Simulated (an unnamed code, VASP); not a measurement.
**Cross-check of AlN between VASP and the unnamed code**

Wanted: the spread between two codes on one cell, functional and k mesh. The cell is generated by rule, not measured, and may not be a known phase. Of the first pair: The structure shown is the start of the unnamed-code relaxation below; VASP solves that cell, so the two are compared at the walk's first step.

Calculated with the unnamed code; plane waves, with VASP 6.6.1 beside it; r2SCAN.

The structure was built from a prototype and need not be the compound's stable phase.

### Step 1. Set-up

Symmetry: R3m, No. 160, trigonal system. Conventional cell: a = 3.164 Å, b = 3.164 Å, c = 7.531 Å, α = 90.00°, β = 90.00°, γ = 120.00°. Nearest to Al lie 4 N at 1.88 to 1.93 Å. Nearest to N lie 4 Al at 1.88 to 1.93 Å. Farther neighbours and most contacts between anions are not listed.

Coordinates:

```
Al N
1.0
     3.16400    0.00000    0.00000
    -1.58200    2.74010    0.00000
     0.00000    0.00000    7.53061
Al N
3 3
Direct
  0.00000 0.00000 0.00000
  0.33333 0.66667 0.33333
  0.66667 0.33333 0.66667
  0.00000 0.00000 0.25000
  0.33333 0.66667 0.58333
  0.66667 0.33333 0.91667
```

### Step 2. The unnamed code: relaxation, r2SCAN

The unnamed code runs on its default PAW (the set named soft_2) files.

The two programs are compared at the cell with which this relaxation starts, whose forces are those of its first step.

The input, input.yaml:

```yaml
crystal:
  lattice:
    - [3.164, 0.0, 0.0]
    - [-1.582, 2.7401043776, 0.0]
    - [0.0, 0.0, 7.5306101583]
  atoms:
    - { symbol: Al, position: [0.0, 0.0, 0.0] }
    - { symbol: "N", position: [0.0, 0.0, 0.25] }
    - { symbol: Al, position: [0.3333333333, 0.6666666667, 0.3333333333] }
    - { symbol: "N", position: [0.3333333333, 0.6666666667, 0.5833333333] }
    - { symbol: Al, position: [0.6666666667, 0.3333333333, 0.6666666667] }
    - { symbol: "N", position: [0.6666666667, 0.3333333333, 0.9166666667] }
kpoints:
  mp_grid: { grid: [8, 8, 4] }
scf:
  occupations: { method: fixed }
  max_iter: 120
hamiltonian:
  xc: r2scan
output: {}
relax:
  f_tol: 0.01
  max_steps: 40
  cell: { fix: [a, b, angles] }
```

Run with:

```sh
dft run input.yaml --threads 4 --pin off --max-ram 10240MiB --backend cpu --events-out ev --progress --plain --runs-dir out
```

Numbers of over 12 decimals in the logs are rounded to 6 here.

The program printed:

```text
Engine: dft, x86_64-unknown-linux-gnu
Pseudopotentials: kind: paw
Pseudopotential: Al, paw, valence charge 3, recommended cutoff 500 eV (meta_gga), Al.paw
Pseudopotential: N, paw, valence charge 5, recommended cutoff 500 eV (meta_gga), N.paw
Functional definition: r2SCAN
  parameter k0 = 0.174
  parameter k1 = 0.065
  parameter a1 = 4.9479
  exchange = r2scan_x(k0 = k0, k1 = k1, a1 = a1)
  correlation = r2scan_c
Crystal: 6 atoms, lattice volume = 65.288 Å³
Basis set: ecut = 500 eV, 1623 PW (Γ), exchange–correlation on 96×96×240 points (64 copies of the dense FFT grid, shifted against one another)
Bands: 18, of which v1, the nominal top of the filled ones, is band 12 counted from 1 (11 counted from 0)
Symmetry: 18 space group operations
Space group: R3m (ITA 160), of the structure as read, at distance tolerance 4.0e-5 Å
k-points: 35 of 256 (time reversal used)
Non-local potential: Al, projectors of the file, l = 0: 2, l = 1: 2, l = 2: 1
Non-local potential: N, projectors of the file, l = 0: 2, l = 1: 2, l = 2: 1
PAW form: soft (Blöchl's): semilocal exchange-correlation on the pseudo side does not see the compensation charge
PAW frozen core: Al, regenerated for the run's functional (the file was generated under x = pbe(κ = 0.804, μ = 0.219515), c = pbe(β = 0.066725))
PAW frozen core: N, regenerated for the run's functional (the file was generated under x = pbe(κ = 0.804, μ = 0.219515), c = pbe(β = 0.066725))
PAW one-centre angular grid: Al, 302 points (default); XC on 160 Gauss nodes
PAW one-centre angular grid: N, 302 points (default); XC on 160 Gauss nodes
Initial density: superposition of atomic densities (neutral atoms: chi_scale 0, normalization atom), corrected by the library's trained network
Initial wavefunctions: pseudopotential atomic-orbital guess
Functional: x = r2scan, c = r2scan; τ floored in thin density (d = 2e-4 eV/Å³)
SCF iter   1: F=—  HF=-2784.995563 eV  |F-HF|=—  |Δ(HF+E_count)|=         —  Δρ=6.89e-3  dr2=3.42e-2  dr2_τ=4.19e-1  ethr=1.77e-3  ⟨swp⟩=4.8  Hψ=3030  notcnv=0  defer=131
preconditioner: auto → none  [insulator: Δε(μ)=3.846 eV  Ē_g=13.908 eV  n_scr=10 (ndim 8)  ℏωp=22.5 eV  f_vac=0.000  ε∞_Penn≈3.6]
SCF iter   2: F=—  HF=-2785.193151 eV  |F-HF|=—  |Δ(HF+E_count)|=   1.98e-1  Δρ=4.59e-3  dr2=6.02e-3  dr2_τ=6.82e-4  ethr=1.42e-4  ⟨swp⟩=3.0  Hψ=1486  notcnv=0  defer=135
SCF iter   3: F=—  HF=-2785.192478 eV  |F-HF|=—  |Δ(HF+E_count)|=   6.73e-4  Δρ=1.12e-3  dr2=5.96e-4  dr2_τ=1.29e-4  ethr=2.51e-5  ⟨swp⟩=2.0  Hψ=649  notcnv=0  defer=100
automatic band count: iteration 3 solves 17 bands in place of 18: the levels show a gap, and the empty bands left out lie too high to hold charge; the band table lists the bands solved (type scf.n_extra_bands for more)
SCF iter   4: F=—  HF=-2785.192381 eV  |F-HF|=—  |Δ(HF+E_count)|=   9.73e-5  Δρ=2.57e-4  dr2=4.94e-5  dr2_τ=2.58e-6  ethr=2.48e-6  ⟨swp⟩=2.0  Hψ=981  notcnv=0  defer=100
SCF iter   5: F=—  HF=-2785.192369 eV  |F-HF|=—  |Δ(HF+E_count)|=   1.22e-5  Δρ=3.90e-5  dr2=1.07e-6  dr2_τ=1.27e-7  ethr=2.06e-7  ⟨swp⟩=2.0  Hψ=936  notcnv=0  defer=25
SCF iter   6: F=—  HF=-2785.192369 eV  |F-HF|=—  |Δ(HF+E_count)|=   2.14e-7  Δρ=1.33e-5  dr2=1.35e-7  dr2_τ=2.63e-9  ethr=4.17e-10  ⟨swp⟩=4.0  Hψ=1992  notcnv=0
SCF iter   7: F=-2785.192369 eV  HF=-2785.192369 eV  |F-HF|=5.62e-9  |Δ(HF+E_count)|=   6.75e-9  Δρ=3.78e-6  dr2=1.14e-8  dr2_τ=2.93e-10  ethr=4.17e-10  ⟨swp⟩=4.0  Hψ=1736  notcnv=0
SCF 1 converged in 7 iterations: F = -2785.192369 eV  dr2 = 1.14e-8
  greatest PAW one-centre occupation: 0.791 electrons in one spin orbital (limit 2), on the N atom at site 5 (counted from 0), in its partial waves of l = 0
relax step   1: F+E_penalty+E_count = -2785.19236882 eV  Δ(F+E_penalty+E_count) = +0.000e0 eV  max|allowed force component| = 2.510e-1 eV/Å  Δτ_max = 0.0000 Å  P = -7.998 GPa  Ω = 65.288 Å³  fix = [a, b, alpha, beta, gamma]  reactions: a -12.068, b -12.068 GPa  (7 SCF iters, dr2 threshold 1.00e-7 eV, accepted)
[...]
relax step   2: F+E_penalty+E_count = -2785.19686253 eV  Δ(F+E_penalty+E_count) = -4.494e-3 eV  max|allowed force component| = 1.610e-1 eV/Å  Δτ_max = 0.0042 Å  P = -7.488 GPa  Ω = 65.084 Å³  energy of the carried Pulay correction = +4.712e-5 eV  fix = [a, b, alpha, beta, gamma]  reactions: a -11.737, b -11.737 GPa  (4 SCF iters, dr2 threshold 6.00e-7 eV, accepted)
[...]
relax step   3: F+E_penalty+E_count = -2785.19925640 eV  Δ(F+E_penalty+E_count) = -2.394e-3 eV  max|allowed force component| = 3.051e-2 eV/Å  Δτ_max = 0.0061 Å  P = -7.895 GPa  Ω = 65.183 Å³  energy of the carried Pulay correction = +2.421e-5 eV  fix = [a, b, alpha, beta, gamma]  reactions: a -11.489, b -11.489 GPa  (5 SCF iters, dr2 threshold 6.00e-7 eV, accepted)
[...]
relax step   4: F+E_penalty+E_count = -2785.19951524 eV  Δ(F+E_penalty+E_count) = -2.588e-4 eV  max|allowed force component| = 4.597e-4 eV/Å  Δτ_max = 0.0006 Å  P = -7.649 GPa  Ω = 65.101 Å³  energy of the carried Pulay correction = +4.302e-5 eV  fix = [a, b, alpha, beta, gamma]  reactions: a -11.471, b -11.471 GPa  (4 SCF iters, dr2 threshold 6.00e-7 eV, accepted)
[...]
relax step   5: F+E_penalty+E_count = -2785.19947639 eV  Δ(F+E_penalty+E_count) = +3.885e-5 eV  max|allowed force component| = 4.019e-4 eV/Å  Δτ_max = 0.0000 Å  P = -7.650 GPa  Ω = 65.101 Å³  fix = [a, b, alpha, beta, gamma]  reactions: a -11.471, b -11.471 GPa  stress off target by 7.13e-3 GPa on what of the cell is left free  SCF on the basis re-selected at this cell (its energy is not comparable with the rows above)  (4 SCF iters)
basis re-selected at this cell: Δ(F+E_penalty+E_count) = +3.885e-5 eV, ΔP = -0.000 GPa vs the last step (what re-selecting the basis moved, of the pressure what is left beyond the Pulay correction that the steps carried, after the strain that the cell walked since its last selection, with what the two solves' SCF thresholds leave and, on support functions, any second-order correction that the steps lacked; it is no m [...]
SCF converged after 4 iterations
Free energy (F): -2785.199476 eV
Harris-Foulkes:  -2785.199476 eV  (|F-HF|=1.00e-11)
Internal energy: -2785.199476 eV  (E = F + TS)
E sigma→0 (E₀):  -2785.199476 eV
Fermi energy:    6.453882 eV
--- Per-component energies (eV) ---
  E_band       = 26.403846
  E_kinetic    = 476.071717
  E_local      = -681.363543  (includes V_loc(G=0)·N_el)
  E_nonlocal   = 161.797007
  E_hartree    = 237.799271
  E_xc         = -294.859023
  E_vxc        = -355.212321  (∫ρ·V_xc dr)
  E_paw        = -1806.560831  (= ΣΔE_a)
  E_vpaw       = -69.636422  (= ΣTr[D̂ρ^β])
  E_aug_tail   = 0.000054  (compensation charges beyond the density's cutoff)
  E_vtau       = 19.148854  (kinetic-family band-sum trace: ∫τ·v_τ [+ j·A + Jᵃ·Aᵃ] dr)
  E_ewald      = -877.815112
  E_core_change = -0.269018  (= ΣΔE_core)
  E_smearing   = -0.000000  (= −TS)
  E_closure    = 0.000000  (closes the sum)
  Σ components = -2785.199476   (vs F -2785.199476, Δ=0.00e0)
--- Forces (eV/Å), atoms counted from 1 ---
  atom   1  Al    -0.00000000     0.00000000    -0.00040012
  atom   2  N      0.00000000    -0.00000000     0.00040358
  atom   3  Al     0.00000000     0.00000000    -0.00040012
  atom   4  N     -0.00000000    -0.00000000     0.00040358
  atom   5  Al     0.00000000     0.00000000    -0.00040012
  atom   6  N      0.00000000    -0.00000000     0.00040358
  max |Σ_I F_I| component: 1.04e-5 eV/Å
--- Stress (GPa, compression-positive) ---
      -11.470941       0.000000      -0.000000
        0.000000     -11.470941      -0.000000
       -0.000000      -0.000000      -0.007132
  P = ⅓ Tr σ = -7.6497 GPa (-76.497 kbar)
--- Relaxed structure (4 steps of the walk, 4 accepted, 1 SCFs on fresh bases) ---
  F+E_penalty+E_count = -2785.19947639 eV   max|allowed force component| = 4.019e-4 eV/Å   (the final SCF, on the basis selected at the relaxed cell)
  cell:  # Å, volume = 65.1015 Å³
    - [3.164000, 0, 0]
    - [-1.582000, 2.740104, 0]
    - [0, 0, 7.509090]
  atoms:
    - { symbol: Al, position: [-2.252217086351362e-19, 0, -0.00127849] }
    - { symbol: N, position: [2.252217086351362e-19, 0, 0.251278] }
    - { symbol: Al, position: [0.333333, 0.666667, 0.332055] }
    - { symbol: N, position: [0.333333, 0.666667, 0.584612] }
    - { symbol: Al, position: [0.666667, 0.333333, 0.665388] }
    - { symbol: N, position: [0.666667, 0.333333, 0.917945] }
```

The job ended after 12 s (4 threads of Intel Xeon Platinum 8259CL at 2.50GHz (Skylake/Cascade Lake), shared host; peak memory 0.59 GiB).

### Step 3. VASP: single point, r2SCAN, start cell, pair 1

The same cell, functional and mesh now go to VASP, with its own data sets.

Lines of VASP's logs that name or quote its potential files are left out.

The input, INCAR:

```
SYSTEM = AlN
PREC = Accurate
ENCUT = 580
EDIFF = 1E-06
NELM = 120
ISMEAR = 0
SIGMA = 0.01
LREAL = .FALSE.
ALGO = Normal
METAGGA = R2SCAN
LASPH = .TRUE.
NBANDS = 18
LORBIT = 11
LWAVE = .FALSE.
LCHARG = .FALSE.
ISIF = 2
GGA_COMPAT = .FALSE.
EFERMI = MIDGAP
LMIXTAU = .TRUE.
KPAR = 2
```

The input, POSCAR:

```
AlN
1.0
    3.1640000000      0.0000000000      0.0000000000
   -1.5820000000      2.7401040000      0.0000000000
    0.0000000000      0.0000000000      7.5306100000
Al N
3 3
Direct
    0.0000000000      0.0000000000      1.0000000000
    0.3333333333      0.6666666667      0.3333333333
    0.6666666667      0.3333333333      0.6666666667
    0.0000000000      0.0000000000      0.2500000221
    0.3333333333      0.6666666667      0.5833333555
    0.6666666667      0.3333333333      0.9166666888
```

The input, KPOINTS:

```
Automatic mesh
0
Gamma
8 8 4
0 0 0
```

The projector-augmented-wave data sets are Al and N (PBE family, release 64).

Run with:

```sh
mpirun -np 2 vasp_std
```

The program printed:

```text
[banner, memory and clock lines left out]
running    2 mpi-ranks, on    1 nodes
 distrk:  each k-point on    1 cores,    2 groups
 distr:  one band on    1 cores,    1 groups

 POSCAR found type information on POSCAR AlN
 POSCAR found :  2 types and       6 ions
|                                                                             |
|               ----> ADVICE to this user running VASP <----                  |
|                                                                             |
|     You enforced a specific xc type in the INCAR file but a different       |
|     [... a line on the potential file left out ...]
|     I HOPE YOU KNOW WHAT YOU ARE DOING!                                     |
|                                                                             |

 LDA part: xc-table for (None), standard interpolation
 POSCAR, INCAR and KPOINTS ok, starting setup
 FFT: planning ... GRIDC
 FFT: planning ... GRID_SOFT
 FFT: planning ... GRID
 WAVECAR not read
 entering main loop
       N       E                     dE             d eps       ncg     rms          rms(c)
DAV:   1     0.759455066382E+02    0.75946E+02   -0.12383E+04  1260   0.132E+03
DAV:   2    -0.631144816500E+02   -0.13906E+03   -0.13381E+03  1648   0.262E+02
DAV:   3    -0.702692145331E+02   -0.71547E+01   -0.71370E+01  1648   0.669E+01
DAV:   4    -0.703206333932E+02   -0.51419E-01   -0.51396E-01  1746   0.608E+00
DAV:   5    -0.703213198830E+02   -0.68649E-03   -0.68643E-03  1670   0.632E-01    0.150E+01
DAV:   6    -0.592802800462E+02    0.11041E+02   -0.24134E+01  1570   0.297E+01    0.669E+00
DAV:   7    -0.569685938009E+02    0.23117E+01   -0.10311E+00  1356   0.882E+00    0.382E+00
DAV:   8    -0.594829925298E+02   -0.25144E+01   -0.18775E+00  1460   0.103E+01    0.235E+00
DAV:   9    -0.568881120565E+02    0.25949E+01   -0.11404E+00  1276   0.921E+00    0.434E-01
DAV:  10    -0.573915854713E+02   -0.50347E+00   -0.16305E-01  1368   0.338E+00    0.453E-01
DAV:  11    -0.573866501349E+02    0.49353E-02   -0.74988E-03  1702   0.735E-01    0.543E-01
DAV:  12    -0.573187662068E+02    0.67884E-01   -0.10898E-02  1286   0.942E-01    0.398E-01
DAV:  13    -0.574023657215E+02   -0.83600E-01   -0.34043E-02  1276   0.179E+00    0.127E-01
DAV:  14    -0.574153225554E+02   -0.12957E-01   -0.70324E-03  1566   0.663E-01    0.272E-01
DAV:  15    -0.574153625053E+02   -0.39950E-04   -0.13871E-04  1492   0.103E-01    0.171E-01
DAV:  16    -0.574151736928E+02    0.18881E-03   -0.51171E-05  1316   0.748E-02    0.689E-02
DAV:  17    -0.574155234577E+02   -0.34976E-03   -0.58938E-05  1312   0.820E-02    0.158E-02
DAV:  18    -0.574157560302E+02   -0.23257E-03   -0.33673E-05  1292   0.700E-02    0.364E-02
DAV:  19    -0.574157770617E+02   -0.21032E-04   -0.10375E-05  1310   0.346E-02    0.967E-03
DAV:  20    -0.574157778671E+02   -0.80539E-06   -0.37130E-07   840   0.706E-03
   1 F= -.57415778E+02 E0= -.57415778E+02  d E =0.000000E+00
```

(Part 1 of 2 ends here.)

[Lines on the potential files, build, host, timing and source positions are cut from VASP's logs without a mark.]

[Logs are printed without paths, hosts, clocks, repeated set-up lines and the standing remarks that a program may print on its own settings, such as how far it seeks lower states.]

[Hosts, paths, dates, database ids (printed as entryN), source tags and the programs' standing remarks are cut or masked in the printed files.]

[VASP runs that did not converge can be left out without a line of their own.]
